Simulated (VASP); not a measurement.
# SnCl2 (P-3m1) in VASP: further runs

SnCl2 is run at these levels: PBE; tasks: single point.

Everything below comes from runs of VASP 6.6.1. Logs are shortened: lines on timing, memory, paths and dates and some standing lists are left out, and cuts for length are marked.

## Step 1: The cell of the first run

Symmetry: P-3m1, No. 164, trigonal system. Conventional cell: a = 4.230 Å, b = 4.230 Å, c = 5.734 Å, α = 90.00°, β = 90.00°, γ = 120.00°. Within 3.8 Å of Sn (site symmetry -3m) lie 6 Cl at 2.86 Å. Within 3.9 Å of Cl (site symmetry 3m) lie 3 Sn at 2.86 Å and 6 Cl at 3.68 to 3.85 Å.

## Step 2: Single point, PBE

Input file INCAR:

```
PREC = Accurate ; ENCUT = 500
EDIFF = 1E-6 ; ISMEAR = 0
SIGMA = 0.01 ; LREAL = False
LASPH = True ; NELM = 120
ALGO = Normal ; ISIF = 2
LWAVE = False ; LCHARG = True
GGA = PE ; LELF = True
LVHAR = True ; NBANDS = 21
GGA_COMPAT = False
```

Input file KPOINTS:

```
Automatic mesh
0
Gamma
  3 3 2
```

Input file POSCAR:

```
SnCl2
1.0
    4.2302743396      0.0000000000      0.0000000000
   -2.1151371698      3.6635250431      0.0000000000
    0.0000000000      0.0000000000      5.7342731397
Sn Cl
1 2
Direct
    0.0000000000      0.0000000000      0.0000000000
    0.3333333333      0.6666666667      0.2595520270
    0.6666666667      0.3333333333      0.7404479730
```

Potentials or basis: VASP PAW PBE potentials, release 64 (Sn_d, Cl).

Command:

```console
$ cat potpaw_PBE.64/Sn_d/POTCAR potpaw_PBE.64/Cl/POTCAR > POTCAR
$ mpirun -np 1 vasp_std > vasp.out
```

OUTCAR:

```text
PREC = Accurate
   ENCUT = 500
   EDIFF = 1E-6
   ISMEAR = 0
   LREAL = False
   LASPH = True
   NELM = 120
   ISIF = 2
   GGA = PE

 ion  position               nearest neighbor table
   1  0.000  0.000  0.000-   2 2.86   3 2.86   3 2.86   2 2.86   3 2.86   2 2.86
   2  0.333  0.667  0.260-   1 2.86   1 2.86   1 2.86
   3  0.667  0.333  0.740-   1 2.86   1 2.86   1 2.86

  LATTYP: Found a hexagonal cell.
 ALAT       =     4.2302743396
 C/A-ratio  =     1.3555322136

  Lattice vectors:

 A1 = (   4.2302743396,   0.0000000000,   0.0000000000)
 A2 = (  -2.1151371698,   3.6635250431,   0.0000000000)
 A3 = (   0.0000000000,   0.0000000000,   5.7342731397)

Analysis of symmetry for initial positions (statically):
=====================================================================
 Subroutine PRICEL returns:
 Original cell was already a primitive cell.

 Routine SETGRP: Setting up the symmetry group for a
 hexagonal supercell.

 Subroutine GETGRP returns: Found 12 space group operations
 (whereof 12 operations were pure point group operations)
 out of a pool of 24 trial point group operations.

The static configuration has the point symmetry D_3d.

Analysis of symmetry for dynamics (positions and initial velocities):
=====================================================================
 Subroutine PRICEL returns:
 Original cell was already a primitive cell.

 Routine SETGRP: Setting up the symmetry group for a
 hexagonal supercell.

 Subroutine GETGRP returns: Found 12 space group operations
 (whereof 12 operations were pure point group operations)
 out of a pool of 24 trial point group operations.

The dynamic configuration has the point symmetry D_3d.

 Subroutine INISYM returns: Found 12 space group operations
 (whereof 12 operations are pure point group operations),
 and found     1 'primitive' translations

----------------------------------------------------------------------------------------

                                     Primitive cell

  volume of cell :      88.8681

  direct lattice vectors                    reciprocal lattice vectors
     4.230274340  0.000000000  0.000000000     0.236391288  0.136480574  0.000000000
    -2.115137170  3.663525043  0.000000000     0.000000000  0.272961148  0.000000000
     0.000000000  0.000000000  5.734273140     0.000000000  0.000000000  0.174390019

  length of vectors
     4.230274340  4.230274340  5.734273140     0.272961148  0.272961148  0.174390019

  position of ions in fractional coordinates (direct lattice)
     0.000000000  0.000000000  0.000000000
     0.333333333  0.666666667  0.259552027
     0.666666667  0.333333333  0.740447973

  ion indices of the primitive-cell ions
   primitive index   ion index
                 1           1
                 2           2
                 3           3

----------------------------------------------------------------------------------------

 KPOINTS: Automatic mesh

Automatic generation of k-mesh.
 Grid dimensions read from file:
 generate k-points for:    3    3    2

 Generating k-lattice:

  Cartesian coordinates                     Fractional coordinates (reciprocal lattice)
     0.078797096  0.045493525  0.000000000     0.333333333  0.000000000  0.000000000
     0.000000000  0.090987049  0.000000000     0.000000000  0.333333333  0.000000000
     0.000000000  0.000000000  0.087195009     0.000000000  0.000000000  0.500000000

  Length of vectors
     0.090987049  0.090987049  0.087195009

  Shift w.r.t. Gamma in fractional coordinates (k-lattice)
     0.000000000  0.000000000  0.000000000

 Subroutine IBZKPT returns following result:
 ===========================================

 Found      6 irreducible k-points:

 Following reciprocal coordinates:
            Coordinates               Weight
  0.000000  0.000000  0.000000      1.000000
  0.333333  0.000000  0.000000      6.000000
  0.333333  0.333333  0.000000      2.000000
  0.000000  0.000000  0.500000      1.000000
  0.333333  0.000000  0.500000      6.000000
  0.333333  0.333333  0.500000      2.000000
   k-points           NKPTS =      6   k-points in BZ     NKDIM =      6   number of bands    NBANDS=     21
   number of dos      NEDOS =    301   number of ions     NIONS =      3
   total plane-waves  NPLWV =  43008
   dimension x,y,z NGX =    32 NGY =   32 NGZ =   42
   dimension x,y,z NGXF=    64 NGYF=   64 NGZF=   84
   ions per type =               1   2
   NGX,Y,Z   is equivalent  to a cutoff of  12.58, 12.58, 12.18 a.u.
   NGXF,Y,Z  is equivalent  to a cutoff of  25.15, 25.15, 24.35 a.u.
 SYSTEM =  unknown system
   PREC   = accura    normal or accurate (medium, high low for compatibility)
   ISTART =      0    job   : 0-new  1-cont  2-samecut
   ICHARG =      2    charge: 1-file 2-atom 10-const
   ISPIN  =      1    spin polarized calculation?
   LNONCOLLINEAR =      F non collinear calculations
   LSORBIT =      F    spin-orbit coupling
   LASPH  =      T    aspherical Exc in radial PAW
   ENCUT  =  500.0 eV  36.75 Ry    6.06 a.u.   7.71  7.71 10.45*2*pi/ulx,y,z
   NELM   =    120;   NELMIN=  2; NELMDL= -5     # of ELM steps
   EDIFF  = 0.1E-05   stopping-criterion for ELM
   LREAL  =      F    real-space projection
   EDIFFG = 0.1E-04   stopping-criterion for IOM
   NSW    =      0    number of steps for IOM
   IBRION =     -1    ionic relax: 0-MD 1-quasi-New 2-CG
   NFREE  =      0    steps in history (QN), initial steepest desc. (CG)
   ISIF   =      2    stress and relaxation
   ISYM   =      2    0-nonsym 1-usesym 2-fastsym
   POTIM  = 0.5000    time-step for ionic-motion
   TEBEG  =    0.0;   TEEND  =   0.0 temperature during run
   PSTRESS=    0.0 pullay stress
   NELECT =      28.0000    total number of electrons
   NUPDOWN=      -1.0000    fix difference up-down
   EMIN   =  10.00;   EMAX   =-10.00  energy-range for DOS
   EFERMI =   0.00;   METHOD = LEGACY
   ISMEAR =     0;   SIGMA  =   0.01  broadening in eV -4-tet -1-fermi 0-gaus
   EFERMI_NEDOS =   21; number of points for ismear=-14 and -15
   IALGO  =     38    algorithm
   IMIX   =      4    mixing-type and parameters
     AMIX     =   0.40;   BMIX     =  1.00
     AMIX_MAG =   1.60;   BMIX_MAG =  1.00
  volume/ion in A,a.u.               =      29.62       199.90
  Fermi-wavevector in a.u.,A,eV,Ry     =   1.113984  2.105124 16.884280  1.240960
  Thomas-Fermi vector in A             =   2.250574
   LORBIT       =      0    0 simple, 1 ext, 2 COOP (PROOUT), +10 PAW based schemes
   GGA     = PE    functional components
   LHFCALC =     F    Hartree Fock is set to
   AEXX    =    0.0000 exact exchange contribution
   IVDW    =     0    specifies the selected vdW correction
   LEPSILON=     F    determine dielectric tensor
   LRPA    =     F    only Hartree local field effects (RPA)
 non-spin polarized calculation
 Gauss-broadening in eV      SIGMA  =   0.01
  energy-cutoff  :      500.00
  volume of cell :       88.87
 maximum number of plane-waves:      2288
 NGX is ok and might be reduce to    32
   NGX = 15   NGY = 15   NGZ = 21

 number of electron      27.9999999 magnetization

 Free energy of the ion-electron system (eV)
  ---------------------------------------------------
  ext. energy  EPLUGINS =         0.00000000
  ---------------------------------------------------
  free energy    TOTEN  =       -10.38786396 eV

  energy without entropy =      -10.38786396  energy(sigma->0) =      -10.38786396

 E-fermi :   2.2689     XC(G=0):  -8.2715

 val. band max:        2.1732221732   @ k =   0.3333   0.3333   0.5000
 cond. band min:       4.2148840514   @ k =   0.0000   0.0000   0.5000
 fundamental gap:      2.0416618782
 Fermi energy:         2.2688803836

 k-point     1 :       0.0000    0.0000    0.0000
  band No.  band energies     occupation
      1     -18.6249      2.00000
      2     -18.6096      2.00000
      3     -18.6096      2.00000
      4     -18.5993      2.00000
      5     -18.5993      2.00000
      6     -12.5854      2.00000
[... 13 lines left out ...]
     20      11.3555      0.00000
     21      11.3555      0.00000

 k-point     2 :       0.3333    0.0000    0.0000
  band No.  band energies     occupation
      1     -18.6271      2.00000
      2     -18.6183      2.00000
      3     -18.6112      2.00000
      4     -18.6005      2.00000
      5     -18.5874      2.00000
      6     -12.2964      2.00000
[... 13 lines left out ...]
     20      11.5661      0.00000
     21      12.2878      0.00000

 k-point     3 :       0.3333    0.3333    0.0000
  band No.  band energies     occupation
      1     -18.6221      2.00000
      2     -18.6221      2.00000
      3     -18.6148      2.00000
      4     -18.5934      2.00000
      5     -18.5934      2.00000
      6     -12.0107      2.00000
[... 13 lines left out ...]
     20      10.1928      0.00000
     21      12.9260      0.00000

 k-point     4 :       0.0000    0.0000    0.5000
  band No.  band energies     occupation
      1     -18.6248      2.00000
      2     -18.6097      2.00000
      3     -18.6097      2.00000
      4     -18.5993      2.00000
      5     -18.5993      2.00000
      6     -12.3983      2.00000
[... 13 lines left out ...]
     20      10.8157      0.00000
     21      11.5804      0.00000

 k-point     5 :       0.3333    0.0000    0.5000
  band No.  band energies     occupation
      1     -18.6273      2.00000
      2     -18.6182      2.00000
      3     -18.6113      2.00000
      4     -18.6005      2.00000
      5     -18.5874      2.00000
      6     -12.1777      2.00000
[... 13 lines left out ...]
     20      11.4235      0.00000
     21      12.2550      0.00000

 k-point     6 :       0.3333    0.3333    0.5000
  band No.  band energies     occupation
      1     -18.6223      2.00000
      2     -18.6223      2.00000
      3     -18.6145      2.00000
      4     -18.5934      2.00000
      5     -18.5934      2.00000
      6     -12.0061      2.00000
[... 13 lines left out ...]
     20      11.0301      0.00000
     21      11.9965      0.00000

------------------------ aborting loop because EDIFF is reached ----------------------------------------

  FORCE on cell =-STRESS in cart. coord.  units (eV):
  Direction    XX          YY          ZZ          XY          YZ          ZX
  --------------------------------------------------------------------------------------
  -------------------------------------------------------------------------------------
  Total        0.9164941      0.9164941      0.8924623     -0.0000000      0.0000000      0.0000000
  in kB       16.5232016     16.5232016     16.0899379     -0.0000000      0.0000000      0.0000000
  external PRESSURE =      16.3787804 kB  Pullay stress =       0.0000000 kB

 VOLUME and BASIS-vectors are now :
 -----------------------------------------------------------------------------
  energy-cutoff  :      500.00
  volume of cell :       88.87
      direct lattice vectors                 reciprocal lattice vectors
     4.230274340  0.000000000  0.000000000     0.236391288  0.136480574  0.000000000
    -2.115137170  3.663525043  0.000000000     0.000000000  0.272961148  0.000000000
     0.000000000  0.000000000  5.734273140     0.000000000  0.000000000  0.174390019

 POSITION                                       TOTAL-FORCE (eV/Angst)
 -----------------------------------------------------------------------------------
      0.00000      0.00000      0.00000        -0.000000      0.000000      0.000000
     -0.00000      2.44235      1.48834        -0.000000      0.000000      0.033593
      2.11514      1.22118      4.24593         0.000000     -0.000000     -0.033593
 -----------------------------------------------------------------------------------
    total drift:                                0.000000     -0.000000      0.000000

  FREE ENERGIE OF THE ION-ELECTRON SYSTEM (eV)
  ---------------------------------------------------
  free  energy   TOTEN  =       -10.3878639556 eV

  energy  without entropy=      -10.3878639556  energy(sigma->0) =      -10.38786396
```

Wall time 12 s (1 thread of Intel Xeon 8481C, shared host); peak memory 0.19 GiB.

What came out:

* Free energy: -10.3879 eV
* Pressure: 1.6 GPa
* Largest force: 0.034 eV/Å
* Band gap on the k mesh: 2.04 eV (least direct gap 2.50 eV)

Forces on the atoms (eV/Å):
```
Sn   0.000  0.000  0.000
Cl   0.000  0.000  0.034
Cl   0.000  0.000 -0.034
```

Caveat: the k points lie up to 0.57 Å⁻¹ apart; spin-orbit coupling is left out, which moves the levels of the heavy elements.

## Step 3: Single point, PBE

Input file INCAR:

```
PREC = Accurate ; ENCUT = 500
EDIFF = 1E-6 ; ISMEAR = 0
SIGMA = 0.01 ; LREAL = F
LASPH = T ; NELM = 120
ALGO = Normal ; ISIF = 2
LWAVE = F ; LCHARG = F
GGA = PE ; NBANDS = 21
GGA_COMPAT = F
```

Input file KPOINTS:

```
Automatic mesh
0
Gamma
  6 6 4
```

POSCAR is that of step 2.

Potentials or basis: VASP PAW PBE potentials, release 64 (Sn_d, Cl).

Command:

```console
$ cat potpaw_PBE.64/Sn_d/POTCAR potpaw_PBE.64/Cl/POTCAR > POTCAR
$ mpirun -np 1 vasp_std > vasp.out
```

It took 18 s on 1 thread of Intel Xeon 8481C, shared host; peak memory 0.21 GiB.

The run converged. Its results:

```
Free energy            : -10.3954 eV
Pressure               : 1.6 GPa
Largest force          : 0.041 eV/Å
Band gap on the k mesh : 2.04 eV (least direct gap 2.50 eV)
```

Forces in eV/Å, atoms in the order of the input:
```
Sn   0.000  0.000  0.000
Cl   0.000  0.000  0.041
Cl   0.000  0.000 -0.041
```

Levels at points of the mesh, in eV from the valence-band top:
```tsv
k point	band 10	band 11	band 12	band 13	band 14	band 15	band 16	band 17	band 18	band 19
(0.00, 0.00, 0.00)	-2.37	-2.32	-2.32	-1.58	-1.46	2.33	3.99	3.99	7.74	9.16
(0.50, 0.00, 0.00)	-3.30	-3.05	-2.22	-2.02	-0.43	3.07	4.51	4.93	6.16	8.23
(0.00, 0.00, 0.50)	-2.46	-2.46	-2.20	-2.20	-0.46	2.05	3.79	3.79	8.42	8.42
(0.50, 0.00, 0.50)	-3.06	-2.45	-2.36	-2.14	-0.55	3.18	4.65	4.79	7.21	9.00
```

Caveat: spin-orbit coupling is left out, which moves the levels of the heavy elements. A k mesh can miss the band edges.

## Step 4: Single point, PBE

Input file INCAR:

```
ALGO = Normal
EDIFF = 1E-6
ENCUT = 500
GGA = PE
GGA_COMPAT = False
ISIF = 2
ISMEAR = 0
LASPH = True
LCHARG = False
LREAL = False
LWAVE = False
NBANDS = 21
NELM = 120
PREC = Accurate
SIGMA = 0.05
```

Input file KPOINTS:

```
k-points
0
Gamma
  6 6 4
```

POSCAR is that of step 3.

Potentials or basis: VASP PAW PBE potentials, release 64 (Sn_d, Cl).

Command:

```console
$ cat potpaw_PBE.64/Sn_d/POTCAR potpaw_PBE.64/Cl/POTCAR > POTCAR
$ mpirun -np 1 vasp_std > vasp.out
```

OUTCAR:

```text
EDIFF = 1E-6
   ENCUT = 500
   GGA = PE
   ISIF = 2
   ISMEAR = 0
   LASPH = True
   LREAL = False
   NELM = 120
   PREC = Accurate

 ion  position               nearest neighbor table
   1  0.000  0.000  0.000-   2 2.86   3 2.86   3 2.86   2 2.86   3 2.86   2 2.86
   2  0.333  0.667  0.260-   1 2.86   1 2.86   1 2.86
   3  0.667  0.333  0.740-   1 2.86   1 2.86   1 2.86

  LATTYP: Found a hexagonal cell.
 ALAT       =     4.2302743396
 C/A-ratio  =     1.3555322136

  Lattice vectors:

 A1 = (   4.2302743396,   0.0000000000,   0.0000000000)
 A2 = (  -2.1151371698,   3.6635250431,   0.0000000000)
 A3 = (   0.0000000000,   0.0000000000,   5.7342731397)

Analysis of symmetry for initial positions (statically):
=====================================================================
 Subroutine PRICEL returns:
 Original cell was already a primitive cell.

 Routine SETGRP: Setting up the symmetry group for a
[... 164 lines left out ...]
  ext. energy  EPLUGINS =         0.00000000
  ---------------------------------------------------
  free energy    TOTEN  =       -10.39539388 eV

  energy without entropy =      -10.39539388  energy(sigma->0) =      -10.39539388

 E-fermi :   2.4697     XC(G=0):  -8.2726

 val. band max:        2.1697878079   @ k =   0.3333   0.3333   0.5000
 cond. band min:       4.2148334049   @ k =   0.0000   0.0000   0.5000
 fundamental gap:      2.0450455970
 Fermi energy:         2.4697270508

 k-point     1 :       0.0000    0.0000    0.0000
  band No.  band energies     occupation
      1     -18.6217      2.00000
      2     -18.6071      2.00000
      3     -18.6071      2.00000
      4     -18.5984      2.00000
      5     -18.5984      2.00000
      6     -12.5888      2.00000
[... 565 lines left out ...]
     20      11.0301      0.00000
     21      11.9950      0.00000

------------------------ aborting loop because EDIFF is reached ----------------------------------------

  FORCE on cell =-STRESS in cart. coord.  units (eV):
  Direction    XX          YY          ZZ          XY          YZ          ZX
  --------------------------------------------------------------------------------------
  -------------------------------------------------------------------------------------
  Total        0.9178291      0.9178291      0.8916144     -0.0000000      0.0000000      0.0000000
  in kB       16.5472695     16.5472695     16.0746513     -0.0000000      0.0000000      0.0000000
  external PRESSURE =      16.3897301 kB  Pullay stress =       0.0000000 kB

 VOLUME and BASIS-vectors are now :
 -----------------------------------------------------------------------------
  energy-cutoff  :      500.00
  volume of cell :       88.87
      direct lattice vectors                 reciprocal lattice vectors
     4.230274340  0.000000000  0.000000000     0.236391288  0.136480574  0.000000000
    -2.115137170  3.663525043  0.000000000     0.000000000  0.272961148  0.000000000
     0.000000000  0.000000000  5.734273140     0.000000000  0.000000000  0.174390019

 POSITION                                       TOTAL-FORCE (eV/Angst)
 -----------------------------------------------------------------------------------
      0.00000      0.00000      0.00000        -0.000000      0.000000     -0.000000
     -0.00000      2.44235      1.48834         0.000000      0.000000      0.041041
      2.11514      1.22118      4.24593        -0.000000      0.000000     -0.041041
 -----------------------------------------------------------------------------------
    total drift:                                0.000000     -0.000000      0.000000

  FREE ENERGIE OF THE ION-ELECTRON SYSTEM (eV)
  ---------------------------------------------------
  free  energy   TOTEN  =       -10.3953938828 eV

  energy  without entropy=      -10.3953938828  energy(sigma->0) =      -10.39539388
```

It took 19 s on 1 thread of Intel Xeon 8481C, shared host; peak memory 0.21 GiB.

Results:

```
Free energy            : -10.3954 eV
Pressure               : 1.6 GPa
Largest force          : 0.041 eV/Å
Band gap on the k mesh : 2.04 eV (least direct gap 2.50 eV)
```

Forces on the atoms (eV/Å):
```
Sn   0.000  0.000  0.000
Cl   0.000  0.000  0.041
Cl   0.000  0.000 -0.041
```

Levels at points of the mesh, in eV from the valence-band top:
| k point | band 11 | band 12 | band 13 | band 14 | band 15 | band 16 | band 17 | band 18 |
| --- | --- | --- | --- | --- | --- | --- | --- | --- |
| (0.00, 0.00, 0.00) | -2.32 | -2.32 | -1.58 | -1.46 | 2.33 | 3.99 | 3.99 | 7.74 |
| (0.50, 0.00, 0.00) | -3.05 | -2.22 | -2.02 | -0.43 | 3.07 | 4.51 | 4.93 | 6.16 |
| (0.00, 0.00, 0.50) | -2.46 | -2.20 | -2.20 | -0.46 | 2.05 | 3.79 | 3.79 | 8.42 |
| (0.50, 0.00, 0.50) | -2.45 | -2.36 | -2.14 | -0.55 | 3.18 | 4.65 | 4.79 | 7.21 |

Caveat: spin-orbit coupling is left out, which moves the levels of the heavy elements. A k mesh can miss the band edges.

## Step 5: Summary

| k mesh | smearing | gap on the mesh (eV) | pressure (GPa) | largest force (eV/Å) |
| --- | --- | --- | --- | --- |
| 3 × 3 × 2 | gaussian 0.01 eV | 2.04 | 1.6 | 0.03 |
| 6 × 6 × 4 | gaussian 0.01 eV | 2.04 | 1.6 | 0.04 |
| 6 × 6 × 4 | gaussian 0.05 eV | 2.04 | 1.6 | 0.04 |

Alike in all rows: task single point; level PBE; potentials or basis VASP PAW PBE potentials, release 64 (Sn_d, Cl); no spin polarisation; cell as given; cutoff (eV) 500.

Caveats: some runs use coarse meshes; spin-orbit coupling is left out, which moves the levels of the heavy elements.

Absolute energies hang on the potentials; compare differences alone.
